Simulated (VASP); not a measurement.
These are r2SCAN meta-GGA, VASP's PBE PAW potentials (set 64) (plane waves; VASP) values and carry that method's errors.

VASP input:

File KPOINTS:
```
Automatic
0
G
 16 16 16
```

**INCAR**
```
SYSTEM = TaC
PREC = Accurate
ENCUT = 520
EDIFF = 1E-7
NELM = 100
ALGO = Normal
LREAL = .FALSE.
LASPH = .TRUE.
ISMEAR = -5
METAGGA = R2SCAN
LMIXTAU = .TRUE.
LMAXMIX = 6
LWAVE = .FALSE.
LCHARG = .FALSE.
LORBIT = 11
NEDOS = 601
ISIF = 2
```

File POSCAR:
```
TaC
1.0
  0.0000000000   2.2337755941   2.2337755941
  2.2337755941   0.0000000000   2.2337755941
  2.2337755941   2.2337755941   0.0000000000
Ta C
1 1
Cartesian
  0.0000000000   0.0000000000   0.0000000000
  2.2337755941   2.2337755941   2.2337755941
```

File KPOINTS_OPT:
```
k-points along high-symmetry lines
10
Line-mode
Reciprocal
  0.000000   0.000000   0.000000 ! GAMMA
  0.500000   0.000000   0.500000 ! X

  0.500000   0.000000   0.500000 ! X
  0.625000   0.250000   0.625000 ! U

  0.375000   0.375000   0.750000 ! K
  0.000000   0.000000   0.000000 ! GAMMA

  0.000000   0.000000   0.000000 ! GAMMA
  0.500000   0.500000   0.500000 ! L

  0.500000   0.500000   0.500000 ! L
  0.500000   0.250000   0.750000 ! W

  0.500000   0.250000   0.750000 ! W
  0.500000   0.000000   0.500000 ! X
```

POTCAR, in this order: Ta_pv C (PBE.64 set). Program: vasp_std.

The resulting files:

File OSZICAR:
```
       N       E                     dE             d eps       ncg     rms          rms(c)
DAV:   1     0.407577065660E+02    0.40758E+02   -0.85417E+03  3190   0.138E+03
DAV:   2    -0.632383100245E+02   -0.10400E+03   -0.10013E+03  3709   0.327E+02
DAV:   3    -0.664943089107E+02   -0.32560E+01   -0.31977E+01  4167   0.518E+01
DAV:   4    -0.665407909626E+02   -0.46482E-01   -0.46025E-01  3696   0.562E+00
DAV:   5    -0.665416584434E+02   -0.86748E-03   -0.86728E-03  4164   0.606E-01    0.255E+01
DAV:   6    -0.592573645549E+02    0.72843E+01   -0.12847E+01  3502   0.354E+01    0.919E+00
DAV:   7    -0.597424941909E+02   -0.48513E+00   -0.38422E-01  3407   0.677E+00    0.535E+00
DAV:   8    -0.595529775371E+02    0.18952E+00   -0.31983E-01  3508   0.610E+00    0.114E+00
DAV:   9    -0.598554600921E+02   -0.30248E+00   -0.14776E-01  3349   0.413E+00    0.409E-01
DAV:  10    -0.598473586558E+02    0.81014E-02   -0.44601E-02  3628   0.183E+00    0.371E-01
DAV:  11    -0.598552104274E+02   -0.78518E-02   -0.69448E-03  3694   0.868E-01    0.169E-01
DAV:  12    -0.598570646266E+02   -0.18542E-02   -0.14229E-03  3325   0.447E-01    0.583E-02
DAV:  13    -0.598571483852E+02   -0.83759E-04   -0.31220E-04  3777   0.193E-01    0.372E-02
DAV:  14    -0.598571569042E+02   -0.85189E-05   -0.70336E-05  3364   0.101E-01    0.276E-02
DAV:  15    -0.598571844215E+02   -0.27517E-04   -0.24414E-05  3549   0.398E-02    0.416E-03
DAV:  16    -0.598571742537E+02    0.10168E-04   -0.31108E-06  3616   0.200E-02    0.168E-03
DAV:  17    -0.598571762410E+02   -0.19873E-05   -0.19174E-07  2825   0.461E-03    0.900E-04
DAV:  18    -0.598571754022E+02    0.83882E-06   -0.31857E-08  1667   0.238E-03    0.244E-04
DAV:  19    -0.598571755091E+02   -0.10689E-06   -0.50002E-09  1661   0.103E-03    0.235E-04
DAV:  20    -0.598571751181E+02    0.39098E-06   -0.14834E-08  1649   0.787E-04    0.241E-04
DAV:  21    -0.598571752374E+02   -0.11932E-06   -0.15129E-09  1637   0.512E-04    0.247E-05
DAV:  22    -0.598571752237E+02    0.13727E-07   -0.28888E-10  1631   0.178E-04
   1 F= -.59857175E+02 E0= -.59857175E+02  d E =0.000000E+00
       N       E                     dE             ncg
```

**OUTCAR**
```
------------------------ aborting loop because EDIFF is reached ----------------------------------------
  FORCE on cell =-STRESS in cart. coord.  units (eV):
  Direction    XX          YY          ZZ          XY          YZ          ZX
  --------------------------------------------------------------------------------------
  Total        0.0050278      0.0050278      0.0050278      0.0000000      0.0000000      0.0000000
  in kB        0.3613602      0.3613602      0.3613602      0.0000000      0.0000000      0.0000000
  external PRESSURE =       0.3613602 kB  Pullay stress =       0.0000000 kB
  volume of cell :       22.29
      direct lattice vectors                 reciprocal lattice vectors
     0.000000000  2.233775594  2.233775594    -0.223836271  0.223836271  0.223836271
     2.233775594  0.000000000  2.233775594     0.223836271 -0.223836271  0.223836271
     2.233775594  2.233775594  0.000000000     0.223836271  0.223836271 -0.223836271
 POSITION                                       TOTAL-FORCE (eV/Angst)
 -----------------------------------------------------------------------------------
      0.00000      0.00000      0.00000         0.000000     -0.000000     -0.000000
      2.23378      2.23378      2.23378        -0.000000      0.000000      0.000000
 -----------------------------------------------------------------------------------
    total drift:                                0.000000     -0.000000     -0.000000
  FREE ENERGIE OF THE ION-ELECTRON SYSTEM (eV)
  ---------------------------------------------------
  free  energy   TOTEN  =       -59.8571752237 eV

  energy  without entropy=      -59.8571752237  energy(sigma->0) =      -59.85717522

 total charge

# of ion       s       p       d       tot
------------------------------------------
    1        0.307   6.272   2.375   8.954
    2        0.878   1.583   0.000   2.461
--------------------------------------------------
tot          1.185   7.855   2.375  11.415
```
(Selected blocks of OUTCAR.)

For a metal the tetrahedron method with Blöchl corrections gives inexact stress and forces.

The compound is TaC in the rock salt structure. It was relaxed first. The electron count is odd and the run is not spin-polarised, which forces a metal.
